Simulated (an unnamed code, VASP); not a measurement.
# CdO: VASP beside the unnamed code, part 2 of 3

Wanted: the spread between two codes on one cell, functional and k mesh. The cell is taken from a series of runs on this material, whose earlier steps may have relaxed, scaled, displaced or heated it; both programs get it as it stands.

VASP 6.6.1 and the unnamed code.

So far: Set-up; VASP: zone-centre phonons, LDA, pair 1.

## (3) the unnamed code: zone-centre phonons, LDA, pair 1

Level of this step: the unnamed code beside VASP: Kohn-Sham DFT, plane waves, LDA (unnamed code).

The unnamed code runs on its PAW soft_1 files.

The same cell, functional (in two slightly different forms) and mesh now go to the unnamed code, which takes its cutoff from its data sets.

Input file input.yaml:

```yaml
crystal:
  lattice:
    - [3.5730685027, 0.0, 0.0]
    - [-1.7865342514, 3.032480731, 0.0]
    - [0.0, 0.0, 23.8]
  atoms:
    - { symbol: Cd, position: [0.3310193889, 0.6620387777, 0.4201680672] }
    - { symbol: O, position: [0.6689806111, 0.3379612223, 0.4201680672] }
  periodic: [true, true, false]
kpoints:
  mp_grid: { grid: [9, 9, 1] }
hamiltonian:
  xc: lda
  pseudopotentials: { kind: paw, paw: { folder: soft_1 }, xc_functional: pbe }
scf:
  occupations: { method: fixed }
output:
  eigenvalues: true
phonons:
  method: dfpt
```

Started as:

```console
$ dft run input.yaml --threads 4 --pin off --max-ram 16384MiB --backend cpu --events-out ev --progress --plain --runs-dir out
```

Numbers of over 12 decimals in the logs are rounded to 6 here.

What it wrote:

```text
Warning: crystal.symmetry: narrowed to the stabiliser of the run's FFT grids — unitary ops 4 → 2. A phonons.method: dfpt run fills in the rows of the dynamical matrix that it does not solve by its symmetry operations, which is exact only for operations that map its FFT grids onto themselves: filled in by any other, the frequencies could depend on the order in which like atoms are typed, or, by more than the grids' own error, on where the crystal sits among the grids' points. Excluded: 2 operations. The run can therefore solve more perturbations, solve them on more k-points, or both, and cost more. [rest of the remark cut]
Engine: dft, aarch64-unknown-linux-gnu
Pseudopotentials: kind: paw
Pseudopotential: Cd, paw, valence charge 20, recommended cutoff 420 eV (normal), soft_1/Cd.paw
Pseudopotential: O, paw, valence charge 6, recommended cutoff 420 eV (normal), soft_1/O.paw
Functional definition: SPW92
  exchange = slater_x
  correlation = pw_c
Crystal: 2 atoms, lattice volume = 257.879 Å³
Basis set: ecut = 420 eV, 5009 PW (Γ), exchange–correlation on 48×48×320 points (8 copies of the dense FFT grid, shifted against one another)
Bands: 17, of which v1, the nominal top of the filled ones, is band 13 counted from 1 (12 counted from 0)
Symmetry: 4 space group operations
k-points: 25 of 81 (irreducible under 2 space group operations, time reversal used)
Non-local potential: Cd, projectors of the file, l = 0: 3, l = 1: 2, l = 2: 2, l = 3: 1
Non-local potential: O, projectors of the file, l = 0: 2, l = 1: 2, l = 2: 1
PAW form: soft (Blöchl's): semilocal exchange-correlation on the pseudo side does not see the compensation charge
PAW frozen core: Cd, regenerated for the run's functional, and the local potential with it (the file was generated under x = pbe(κ = 0.804, μ = 0.219515), c = pbe(β = 0.066725))
PAW frozen core: O, regenerated for the run's functional, and the local potential with it (the file was generated under x = pbe(κ = 0.804, μ = 0.219515), c = pbe(β = 0.066725))
PAW one-centre angular grid: Cd, 590 points (default); XC on 64 Gauss nodes
PAW one-centre angular grid: O, 110 points (default); XC on 64 Gauss nodes
Initial density: superposition of atomic densities (neutral atoms: chi_scale 0, normalization atom)
Initial wavefunctions: pseudopotential atomic-orbital guess
Functional: x = slater, c = lda
SCF iter   1: F=—  HF=-8674.090877 eV  |F-HF|=—  |Δ(HF+E_count)|=         —  Δρ=5.13e-2  dr2=8.29e0  ethr=3.10e-3  ⟨swp⟩=6.2  Hψ=2125  notcnv=0  defer=46
preconditioner: auto → none  [insulator: Δε(μ)=2.399 eV  Ē_g=13.168 eV  n_scr=14 (ndim 8)  ℏωp=9.8 eV  f_vac=0.816  ε∞_Penn≈1.6]
SCF iter   2: F=—  HF=-8673.465709 eV  |F-HF|=—  |Δ(HF+E_count)|=   6.25e-1  Δρ=6.09e-2  dr2=7.69e0  ethr=3.10e-3  ⟨swp⟩=4.8  Hψ=1217  notcnv=0  defer=46
SCF iter   3: F=—  HF=-8671.910013 eV  |F-HF|=—  |Δ(HF+E_count)|=    1.56e0  Δρ=7.61e-3  dr2=1.84e-1  ethr=3.10e-3  ⟨swp⟩=4.0  Hψ=1119  notcnv=0  defer=48
SCF iter   4: F=—  HF=-8671.953805 eV  |F-HF|=—  |Δ(HF+E_count)|=   4.38e-2  Δρ=1.05e-2  dr2=4.61e-1  ethr=7.08e-4  ⟨swp⟩=3.7  Hψ=1176  notcnv=0  defer=50  recentre
SCF iter   5: F=—  HF=-8671.847606 eV  |F-HF|=—  |Δ(HF+E_count)|=   1.06e-1  Δρ=2.59e-3  dr2=1.10e-2  ethr=7.08e-4  ⟨swp⟩=2.9  Hψ=884  notcnv=0  defer=50
SCF iter   6: F=—  HF=-8671.843551 eV  |F-HF|=—  |Δ(HF+E_count)|=   4.06e-3  Δρ=1.13e-3  dr2=3.05e-3  ethr=4.23e-5  ⟨swp⟩=3.3  Hψ=925  notcnv=0  defer=50
SCF iter   7: F=—  HF=-8671.843042 eV  |F-HF|=—  |Δ(HF+E_count)|=   5.09e-4  Δρ=3.67e-4  dr2=4.30e-4  ethr=1.17e-5  ⟨swp⟩=2.4  Hψ=641  notcnv=0  defer=50
SCF iter   8: F=—  HF=-8671.842948 eV  |F-HF|=—  |Δ(HF+E_count)|=   9.41e-5  Δρ=7.54e-5  dr2=1.83e-5  ethr=1.65e-6  ⟨swp⟩=2.2  Hψ=667  notcnv=0  defer=50
SCF iter   9: F=—  HF=-8671.842924 eV  |F-HF|=—  |Δ(HF+E_count)|=   2.40e-5  Δρ=8.19e-6  dr2=8.65e-8  ethr=7.03e-8  ⟨swp⟩=3.2  Hψ=802  notcnv=0  defer=49
SCF iter  10: F=—  HF=-8671.842960 eV  |F-HF|=—  |Δ(HF+E_count)|=   3.54e-5  Δρ=2.53e-6  dr2=1.09e-8  ethr=3.33e-10  ⟨swp⟩=3.2  Hψ=866  notcnv=0  defer=45
SCF iter  11: F=—  HF=-8671.842960 eV  |F-HF|=—  |Δ(HF+E_count)|=   1.97e-9  Δρ=1.22e-6  dr2=2.80e-9  ethr=4.21e-11  ⟨swp⟩=3.1  Hψ=740  notcnv=0  defer=45
SCF iter  12: F=-8671.842960 eV  HF=-8671.842960 eV  |F-HF|=2.91e-11  |Δ(HF+E_count)|=  6.35e-10  Δρ=1.65e-7  dr2=3.82e-11  ethr=1.00e-12  ⟨swp⟩=15.5  Hψ=3902  notcnv=0
SCF 1 converged in 12 iterations: F = -8671.842960 eV  dr2 = 3.82e-11
  greatest PAW one-centre occupation: 1.001 electrons in one spin orbital (limit 2), on the Cd atom at site 0 (counted from 0), in its partial waves of l = 0
DFPT response loops at Γ: preconditioner auto → none (the input reference at scf.mixing.eps_inf says where Resta's filter doesn't serve); β = 0.50; Broyden in place of MSR1
SCF converged after 12 iterations
Free energy (F): -8671.842960 eV
Harris-Foulkes:  -8671.842960 eV  (|F-HF|=2.91e-11)
Internal energy: -8671.842960 eV  (E = F + TS)
E sigma→0 (E₀):  -8671.842960 eV
Fermi energy:    -5.044770 eV
--- Per-component energies (eV) ---
  E_band       = -818.373727
  E_kinetic    = 607.869835
  E_local      = -34126.421381  (includes V_loc(G=0)·N_el)
  E_nonlocal   = 183.224520
  E_hartree    = 16702.422823
  E_xc         = -224.825586
  E_vxc        = -285.018825  (∫ρ·V_xc dr)
  E_paw        = -4115.036401  (= ΣΔE_a)
  E_vpaw       = -602.874844  (= ΣTr[D̂ρ^β])
  E_aug_tail   = 0.001156  (compensation charges beyond the density's cutoff)
  E_ewald      = 12300.058583
  E_core_change = 0.863491  (= ΣΔE_core)
  E_smearing   = -0.000000  (= −TS)
  E_closure    = -0.000000  (closes the sum)
  Σ components = -8671.842960   (vs F -8671.842960, Δ=0.00e0)
--- Band table (eV; the first three rows and the last of 25) ---
  k-point 0: bands = [... 9 lower, -11.5915, -7.5293, -5.1824, -5.0448, -4.4404, -1.1285 (-1.1286°), -0.0376, 0.4117]
  k-point 1: bands = [... 9 lower, -11.5633, -7.3634, -5.7786, -5.4020, -3.7407, -1.0181 (-1.0182°), 0.1748, 0.5980]
  k-point 2: bands = [... 9 lower, -11.4966, -6.9528, -6.8827, -5.9611, -2.7074, -0.6967 (-0.6967°), 0.8032, 1.1613]
  k-point 24: bands = [... 9 lower, -11.3721, -8.3788, -7.3529, -6.2756, -0.7693, 0.0340, 2.3325, 2.5700]
  ° read free of the cell's end (the report's vacuum.weakly_bound_levels)
--- Phonons (Γ-DFPT): 6 representative perturbations + reference, on 25 of 81 k-points (Σ response iterations 27) ---
  ASR residual: 3.745e-4 → 0.000e0 eV/Å²; symmetrization residual: 8.849e-6 eV/Å²
  The last average, over the group as it would stand without the narrowing to the FFT grids, took up to 2.791e-7 eV/Å² of the zone centre's force constants
  ASR residual per site (eV/Å²): 6.79e-5 3.75e-4
  Γ frequencies (cm⁻¹): 0.00 0.00 0.00 170.29 463.28 500.62
  non-analytic LO–TO correction: not included (Born effective charges unavailable; polar crystals: no LO–TO splitting at Γ)
```

It took 20 s on 4 threads of Arm Neoverse V1, shared host; peak memory 0.69 GiB.

The column dr2 measures how far the density is from self-consistency, as an energy; F and HF (Harris–Foulkes) agree once it is small.

## (4) Side by side

Known differences besides the potentials themselves: fixed occupations in the unnamed code, narrow Gaussian smearing in VASP; the unnamed code cuts the interaction across the vacuum, VASP repeats the sheet without a dipole correction; the data sets hold 26 valence electrons in the unnamed code (on its PAW soft_1 files) and 18 in VASP; the cutoff is 420 eV in the unnamed code and 600 eV in VASP; VASP's log shows a relativistic correction to its local exchange, the unnamed code's none. Total energies have different zeros and are not compared.

The two programs side by side:

| quantity | unnamed code | VASP | difference |
| --- | --- | --- | --- |
| optical mode 1 (cm⁻¹) | 170.3 | 154.4 | +10.28 % |
| optical mode 2 (cm⁻¹) | 463.3 | 492.7 | -5.98 % |
| optical mode 3 (cm⁻¹) | 500.6 | 530.0 | -5.55 % |

Modes are paired by rising frequency, not by their patterns, so a pair may set unlike modes beside each other; they are those without the splitting of longitudinal modes. Where the cell holds vacuum, a pressure given here is an average over it and none of the material.

## (5) Other set-ups

Further runs change the set-up of one program: the unnamed code's method, potentials or start, or VASP's data sets, cutoff or form of LDA. The table gives the unnamed code less VASP for each quantity, since a change that brings one quantity closer may part another.

| run | optical mode 1 (%) | optical mode 2 (%) | optical mode 3 (%) |
| --- | --- | --- | --- |
| as above | 10 | -6.0 | -5.5 |
| VASP with the data sets Cd_sv_GW and O | 2.8 | -1.4 | -1.2 |

## (6) the unnamed code: zone-centre phonons, LDA, pair 2

Second derivatives magnify differences that forces hide, and they need a tight electronic threshold.

The cell is taken from a series of runs on this material, whose earlier steps may have relaxed, scaled, displaced or heated it; both programs get it as it stands.

input.yaml, the sections that differ from step 3:

```yaml
crystal:
  lattice:
    - [3.5373378177, 0.0, 0.0]
    - [-1.7686689089, 3.0943680928, 0.0]
    - [0.0, 0.0, 23.8]
  atoms:
    - { symbol: Cd, position: [0.3344163446, 0.6688326892, 0.4201680672] }
    - { symbol: O, position: [0.6655836554, 0.3311673108, 0.4201680672] }
  periodic: [true, true, false]
# kpoints, hamiltonian, scf, output, phonons: as in step 3
```

What it wrote:

```text
[...]
Crystal: 2 atoms, lattice volume = 260.511 Å³
Basis set: ecut = 420 eV, 5049 PW (Γ), exchange–correlation on 48×48×320 points (8 copies of the dense FFT grid, shifted against one another)
Bands: 17, of which v1, the nominal top of the filled ones, is band 13 counted from 1 (12 counted from 0)
Symmetry: 4 space group operations
[...]
k-point 2: bands = [... 9 lower, -11.5355, -7.0394, -6.9243, -5.9012, -2.7686, -0.7341 (-0.7341°), 0.7693, 1.1271]
  k-point 24: bands = [... 9 lower, -11.3578, -8.3373, -7.4063, -6.2805, -0.8026, 0.0766, 2.3575, 2.6148]
  ° read free of the cell's end (the report's vacuum.weakly_bound_levels)
[...]
ASR residual: 9.600e-5 → 0.000e0 eV/Å²; symmetrization residual: 7.232e-6 eV/Å²
[...]
ASR residual per site (eV/Å²): 3.30e-5 9.60e-5
  Γ frequencies (cm⁻¹): 0.00 0.00 0.00 178.31 459.27 476.48
[...]
[key lines of the parts left out:]
SCF converged after 13 iterations
Free energy (F): -8671.850411 eV
Fermi energy:    -5.133172 eV
```

The job ended after 20 s (4 threads of Arm Neoverse V1, shared host; peak memory 0.7 GiB).

## (7) VASP: zone-centre phonons, LDA, pair 2

The same cell, functional (in two slightly different forms) and mesh now go to VASP, with its own data sets.

Input file INCAR:

```
SYSTEM = CdO
PREC = Accurate
ENCUT = 600
EDIFF = 1E-08
NELM = 120
ISMEAR = 0
SIGMA = 0.01
LREAL = .FALSE.
ALGO = Normal
GGA = PW92
NBANDS = 15
LORBIT = 11
LWAVE = .FALSE.
LCHARG = .FALSE.
ISIF = 2
IBRION = 8
LASPH = .TRUE.
GGA_COMPAT = .FALSE.
EFERMI = MIDGAP
NELMDL = -8
KPAR = 2
```

Input file POSCAR:

```
CdO
1.0
    3.5373378177      0.0000000000      0.0000000000
   -1.7686689089      3.0943680928      0.0000000000
    0.0000000000      0.0000000000     23.8000000000
Cd O
1 1
Direct
    0.3344163446      0.6688326892      0.4201680672
    0.6655836554      0.3311673108      0.4201680672
```

Input file KPOINTS:

```
Automatic mesh
0
Gamma
9 9 1
0 0 0
```

Potentials, in the order of the species: Cd and O (LDA family, release 64).

Started as:

```console
$ mpirun -np 2 vasp_std
```

What it wrote:

```text
[banner, memory and clock lines left out]
running    2 mpi-ranks, on    1 nodes
[...]
[... a notice as in an earlier step ...]

 LDA part: xc-table for (Slater(with rela. corr.)+PW92), standard interpolation
 POSCAR, INCAR and KPOINTS ok, starting setup
[...]
entering main loop
       N       E                     dE             d eps       ncg     rms          rms(c)
DAV:   1     0.157381241744E+03    0.15738E+03   -0.66692E+03   750   0.952E+02
DAV:   2     0.105672274932E+02   -0.14681E+03   -0.13521E+03  1036   0.232E+02
DAV:   3    -0.102808383248E+02   -0.20848E+02   -0.20099E+02   792   0.931E+01
DAV:   4    -0.107538762042E+02   -0.47304E+00   -0.47266E+00   855   0.161E+01
[...]
DAV:  26    -0.836818077615E+01   -0.88175E-07   -0.10832E-09   578   0.175E-04    0.670E-05
DAV:  27    -0.836818080436E+01   -0.28209E-07   -0.53379E-10   578   0.837E-05    0.177E-05
DAV:  28    -0.836818080901E+01   -0.46539E-08   -0.53248E-11   606   0.434E-05
   1 F= -.83681808E+01 E0= -.83681808E+01  d E =0.000000E+00
[...]
RMM:   9    -0.353085992511E+00    0.19524E-06    0.82626E-11  1272   0.162E-04    0.563E-05
RMM:  10    -0.353086139308E+00   -0.14680E-06    0.13300E-09  1355   0.672E-05    0.128E-05
RMM:  11    -0.353086131133E+00    0.81752E-08    0.74580E-09  1323   0.233E-05    0.520E-06
 first order change of Fermi-energy  -0.60340E+00
 force on displaced ion       2 direction 2 :   0.000 -13.135   0.000
 Linear response progress:
  Degree of freedom:   6/  6
       N       E                     dE             d eps       ncg     rms          rms(c)
RMM:   1    -0.389133381721E+00   -0.38913E+00    0.25275E-01  1406   0.349E+00
RMM:   2    -0.382149412851E+00    0.69840E-02   -0.58770E-03  1152   0.538E-01    0.114E-01
RMM:   3    -0.382894614721E+00   -0.74520E-03   -0.60831E-04  1246   0.145E-01    0.610E-02
RMM:   4    -0.383915710145E+00   -0.10211E-02   -0.44575E-04  1247   0.118E-01    0.141E-02
[...]
RMM:  14    -0.383880079669E+00   -0.13096E-06   -0.97439E-09  1544   0.162E-04    0.678E-06
RMM:  15    -0.383880017395E+00    0.62274E-07   -0.30825E-08  1527   0.718E-05    0.379E-06
RMM:  16    -0.383880020009E+00   -0.26137E-08    0.33013E-09  1505   0.545E-05    0.915E-07
 first order change of Fermi-energy   0.60600E-03
 force on displaced ion       2 direction 3 :  -0.000   0.000  -1.384
 Linear response finished
```

OUTCAR, selected parts (step 7):

```text
  Total        1.0104715      0.9845263     -0.0552346     -0.0000000      0.0000000      0.0000000
  in kB        6.2145429      6.0549762     -0.3397009     -0.0000000      0.0000000      0.0000000
  external PRESSURE =       3.9766060 kB  Pullay stress =       0.0000000 kB

 POSITION                                       TOTAL-FORCE (eV/Angst)
 -----------------------------------------------------------------------------------
     -0.00000      2.06961     10.00000         0.000000     -0.002390      0.000000
      1.76867      1.02475     10.00000        -0.000000      0.002390      0.000000
 -----------------------------------------------------------------------------------
    total drift:                               -0.000001     -0.000395     -0.000047

[... 1 part as in an earlier step ...]

[... 1 further part left out ...]
```

## (8) Side by side

What differs besides the data sets and the points named for the pairs above, as far as they apply: the data sets hold 26 valence electrons in the unnamed code (on its PAW soft_1 files) and 18 in VASP. Total energies have different zeros and are not compared.

Both answers:

| quantity | unnamed code | VASP | difference |
| --- | --- | --- | --- |
| optical mode 1 (cm⁻¹) | 178.3 | 163.7 | +8.93 % |
| optical mode 2 (cm⁻¹) | 459.3 | 487.6 | -5.81 % |
| optical mode 3 (cm⁻¹) | 476.5 | 504.9 | -5.64 % |

Modes are paired by rising frequency, not by their patterns, so a pair may set unlike modes beside each other; they are those without the splitting of longitudinal modes. Where the cell holds vacuum, a pressure given here is an average over it and none of the material.

## (9) the unnamed code: zone-centre phonons, LDA, pair 3

Second derivatives magnify differences that forces hide, and they need a tight electronic threshold.

The cell is taken from a series of runs on this material, whose earlier steps may have relaxed, scaled, displaced or heated it; both programs get it as it stands.

input.yaml, the sections that differ from step 6:

```yaml
crystal:
  lattice:
    - [3.6087991878, 0.0, 0.0]
    - [-1.8043995939, 3.0943680928, 0.0]
    - [0.0, 0.0, 23.8]
  atoms:
    - { symbol: Cd, position: [0.3322705911, 0.6645411821, 0.4201680672] }
    - { symbol: O, position: [0.6677294089, 0.3354588179, 0.4201680672] }
  periodic: [true, true, false]
# kpoints, hamiltonian, scf, output, phonons: as in step 6
```

Started as:

```console
$ dft run input.yaml --threads 4 --pin off --max-ram 16384MiB --backend cpu --events-out ev --progress --plain --runs-dir out
```

What it wrote:

```text
[...]
Crystal: 2 atoms, lattice volume = 265.773 Å³
Basis set: ecut = 420 eV, 5119 PW (Γ), exchange–correlation on 60×60×320 points (8 copies of the dense FFT grid, shifted against one another)
Bands: 17, of which v1, the nominal top of the filled ones, is band 13 counted from 1 (12 counted from 0)
Symmetry: 4 space group operations
[...]
k-point 24: bands = [... 9 lower, -11.4446, -8.3870, -7.3766, -6.2658, -0.9569, -0.0173, 2.2416, 2.5200]
  ° read free of the cell's end (the report's vacuum.weakly_bound_levels)
[...]
ASR residual: 9.198e-5 → 0.000e0 eV/Å²; symmetrization residual: 1.237e-5 eV/Å²
[...]
ASR residual per site (eV/Å²): 2.17e-5 9.20e-5
  Γ frequencies (cm⁻¹): 0.00 0.00 0.00 192.00 432.61 447.28
[...]
[key lines of the parts left out:]
SCF converged after 13 iterations
Free energy (F): -8671.850381 eV
Fermi energy:    -5.251622 eV
```

Elapsed: 23 s, on 4 threads of Arm Neoverse V1, shared host; peak memory 0.73 GiB.

[end of part 2 of 3]

[Lines on the potential files, build, host, timing and source positions are cut from VASP's logs without a mark.]

[Logs are printed without paths, hosts, clocks, repeated set-up lines and the standing remarks that a program may print on its own settings, such as how far it seeks lower states.]

[Hosts, paths, dates, database ids (printed as entryN), source tags and the programs' standing remarks are cut or masked in the printed files.]

[VASP runs that did not converge can be left out without a line of their own.]
